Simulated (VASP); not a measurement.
Input for VASP

INCAR:
```
SYSTEM = Ho
PREC = Accurate
ENCUT = 400
EDIFF = 1E-6
NELM = 100
ALGO = Normal
LREAL = .FALSE.
LASPH = .TRUE.
ISMEAR = 1
SIGMA = 0.1
GGA = PE
LMAXMIX = 6
LWAVE = .FALSE.
LCHARG = .FALSE.
ISIF = 2
LEPSILON = .TRUE.
```

POSCAR:
```
Ho
1
    1.7900000000    -3.1003710000     0.0000000000
    1.7900000000     3.1003710000     0.0000000000
    0.0000000000     0.0000000000     5.6200000000
Ho
2
Direct
  0.3333330000   0.6666670000   0.2500000000
  0.6666670000   0.3333330000   0.7500000000
```

### KPOINTS
```
Automatic mesh
0
Gamma
9 9 5
0 0 0
```

POTCAR, in this order: Ho_3 (PBE.64 set). Program: vasp_std.

Output

File standard output:
```
...
  Direction:   1
       N       E                     dE             d eps       ncg     rms          rms(c)
RMM:   1    -0.951401646258E+00   -0.95140E+00   -0.22357E+01  1950   0.209E+02
RMM:   2    -0.474380904088E+02   -0.46487E+02    0.11384E+02  3602   0.893E+00    0.860E+00
RMM:   3    -0.588500788407E+02   -0.11412E+02    0.11860E+00  3363   0.671E+00    0.504E+00
RMM:   4    -0.593786645920E+02   -0.52859E+00   -0.26256E-01  3627   0.520E+00    0.686E-01
RMM:   5    -0.594394078991E+02   -0.60743E-01   -0.51635E-02  4486   0.176E+00    0.392E-01
RMM:   6    -0.594651017659E+02   -0.25694E-01   -0.41999E-03  4086   0.654E-01    0.842E-02
RMM:   7    -0.594769107387E+02   -0.11809E-01    0.12359E-02  4579   0.299E-01    0.586E-02
RMM:   8    -0.594802930796E+02   -0.33823E-02    0.36553E-04  4412   0.726E-02    0.104E-02
RMM:   9    -0.594801170548E+02    0.17602E-03    0.34115E-03  4569   0.247E-02    0.603E-03
RMM:  10    -0.594800883858E+02    0.28669E-04    0.59190E-03  4355   0.111E-02    0.177E-03
RMM:  11    -0.594810155084E+02   -0.92712E-03   -0.27650E-03  4431   0.497E-03    0.519E-04
RMM:  12    -0.594805257823E+02    0.48973E-03    0.20827E-03  3820   0.277E-03    0.324E-04
RMM:  13    -0.594808005283E+02   -0.27475E-03   -0.67250E-04  2776   0.226E-03    0.769E-05
RMM:  14    -0.594806590135E+02    0.14151E-03    0.68998E-04  2491   0.226E-03    0.269E-05
RMM:  15    -0.594805114641E+02    0.14755E-03    0.21861E-03  2386   0.226E-03    0.676E-06
 change of polarisation eV/A/(eV/A) component  1 :   118.057   -61.668    -0.139
 dielectric tensor                  component  1 :   343.473  -178.894    -0.402
 Linear response to external field, progress :
  Direction:   2
       N       E                     dE             d eps       ncg     rms          rms(c)
RMM:   1    -0.951417572629E+00   -0.95142E+00   -0.22357E+01  1950   0.209E+02
RMM:   2    -0.474481327224E+02   -0.46497E+02    0.11374E+02  3555   0.897E+00    0.791E+00
RMM:   3    -0.584984008397E+02   -0.11050E+02    0.45642E+00  3361   0.667E+00    0.472E+00
RMM:   4    -0.593116530190E+02   -0.81325E+00    0.11083E-02  3553   0.510E+00    0.680E-01
RMM:   5    -0.593938443219E+02   -0.82191E-01   -0.79563E-02  4388   0.171E+00    0.384E-01
RMM:   6    -0.594185438169E+02   -0.24699E-01   -0.10534E-02  4087   0.579E-01    0.921E-02
RMM:   7    -0.594317186794E+02   -0.13175E-01   -0.28771E-03  4579   0.228E-01    0.330E-02
RMM:   8    -0.594336603719E+02   -0.19417E-02   -0.15154E-03  4440   0.809E-02    0.228E-02
RMM:   9    -0.594346639206E+02   -0.10035E-02    0.60881E-04  4362   0.256E-02    0.321E-03
RMM:  10    -0.594346600586E+02    0.38620E-05    0.50144E-04  4398   0.145E-02    0.152E-03
RMM:  11    -0.594348345115E+02   -0.17445E-03    0.22786E-04  4454   0.409E-03    0.439E-04
RMM:  12    -0.594348579616E+02   -0.23450E-04    0.22990E-04  4034   0.303E-03    0.176E-04
RMM:  13    -0.594348601483E+02   -0.21867E-05    0.15533E-04  2775   0.212E-03    0.882E-05
RMM:  14    -0.594348587375E+02    0.14108E-05    0.19061E-04  2466   0.206E-03    0.276E-05
RMM:  15    -0.594348583191E+02    0.41842E-06    0.18814E-04  2315   0.208E-03    0.161E-05
RMM:  16    -0.594348562866E+02    0.20325E-05    0.20286E-04  2259   0.208E-03    0.108E-05
RMM:  17    -0.594348426995E+02    0.13587E-04    0.34447E-04  2226   0.209E-03    0.767E-06
 change of polarisation eV/A/(eV/A) component  2 :   -61.654   118.027     0.003
 dielectric tensor                  component  2 :  -178.854   343.385     0.008
 Linear response to external field, progress :
  Direction:   3
       N       E                     dE             d eps       ncg     rms          rms(c)
RMM:   1    -0.681975560944E+00   -0.68198E+00   -0.20747E+01   939   0.203E+02
RMM:   2    -0.381342780130E+01   -0.31315E+01    0.46078E+00  1658   0.853E+00    0.305E+00
RMM:   3    -0.429653943453E+01   -0.48311E+00    0.19396E-01  1513   0.849E+00    0.245E+00
RMM:   4    -0.439020611831E+01   -0.93667E-01   -0.88024E-02  1660   0.606E+00    0.918E-01
RMM:   5    -0.440948138123E+01   -0.19275E-01   -0.46907E-02  2110   0.148E+00    0.386E-01
RMM:   6    -0.441534012659E+01   -0.58587E-02   -0.36177E-03  1992   0.389E-01    0.179E-01
RMM:   7    -0.441913125839E+01   -0.37911E-02   -0.43002E-04  1944   0.157E-01    0.172E-02
RMM:   8    -0.441936455923E+01   -0.23330E-03   -0.28694E-05  2161   0.494E-02    0.579E-03
RMM:   9    -0.441965220128E+01   -0.28764E-03    0.49943E-06  2101   0.118E-02    0.173E-03
RMM:  10    -0.441963162791E+01    0.20573E-04   -0.58603E-07  1913   0.349E-03    0.244E-04
RMM:  11    -0.441965000013E+01   -0.18372E-04   -0.10461E-06  1605   0.171E-03    0.252E-04
RMM:  12    -0.441964773158E+01    0.22685E-05   -0.11033E-06  1134   0.113E-03    0.507E-05
RMM:  13    -0.441964760779E+01    0.12380E-06   -0.12927E-06   928   0.112E-03    0.305E-05
 change of polarisation eV/A/(eV/A) component  3 :     0.294     0.232     8.733
 dielectric tensor                  component  3 :     0.852     0.674    26.332
 Born effective charges drift removed
```

### OUTCAR
```
------------------------ aborting loop because EDIFF is reached ----------------------------------------

 HEAD OF MICROSCOPIC STATIC DIELECTRIC TENSOR (INDEPENDENT PARTICLE, excluding Hartree and local field effects)
 ------------------------------------------------------
         343.654548     0.000000    -0.000000
           0.000000   343.654560     0.000000
           0.000000     0.000000    26.679924
 ------------------------------------------------------

 MACROSCOPIC STATIC DIELECTRIC TENSOR (including local field effects in DFT)
 ------------------------------------------------------
         343.428731    -0.000000    -0.000000
          -0.000000   343.428743     0.000000
           0.000000     0.000000    26.332211
 ------------------------------------------------------

 PIEZOELECTRIC TENSOR (including local field effects)  for field in x, y, z        (e  Angst)
          XX          YY          ZZ          XY          YZ          ZX
  --------------------------------------------------------------------------------
  x     0.00000     0.00000     0.00000     0.00000     0.00000     0.00000
  y     0.00000     0.00000     0.00000     0.00000     0.00000     0.00000
  z     0.00000     0.00000     0.00000     0.00000     0.00000     0.00000

 PIEZOELECTRIC TENSOR (including local field effects)  for field in x, y, z        (C/m^2)
          XX          YY          ZZ          XY          YZ          ZX
  --------------------------------------------------------------------------------
  x     0.00000     0.00000     0.00000     0.00000     0.00000     0.00000
  y     0.00000     0.00000     0.00000     0.00000     0.00000     0.00000
  z     0.00000     0.00000     0.00000     0.00000     0.00000     0.00000

 BORN EFFECTIVE CHARGES (including local field effects) (in |e|, cummulative output)
 ---------------------------------------------------------------------------------
 ion    1
    1     0.00000     0.00000     0.00000
    2     0.00000     0.00000     0.00000
    3     0.00000     0.00000     0.00000
 ion    2
    1     0.00000     0.00000     0.00000
    2     0.00000     0.00000     0.00000
    3     0.00000     0.00000     0.00000
```
(Selected blocks of OUTCAR.)

Q: Read input and log: which fault does this run have?
A) NSW = 0, so the ions never move
B) IBRION is misspelt, so VASP ignores the line and takes its default
C) LEPSILON was set for a metal
D) a line-mode KPOINTS file was used for a self-consistent run

A: C, LEPSILON was set for a metal. The run ends without an error. Against the sound run, the energy per atom (σ→0) is nearly the same; the pressure hardly moves.

To mend it, drop LEPSILON, since a metal has no finite static dielectric tensor or Born charges. The plain static run on this cell (PBE GGA, plane waves, VASP's PBE PAW potentials (set 64)) converges, and its OSZICAR ends with
```
   1 F= -.90247287E+01 E0= -.90252017E+01  d E =0.141903E-02
```

The compound is Ho in the hcp structure. The cell was not relaxed at this level. The 4f electrons are frozen in the core of the lanthanide potential, so the 4f levels and their magnetism are missing.
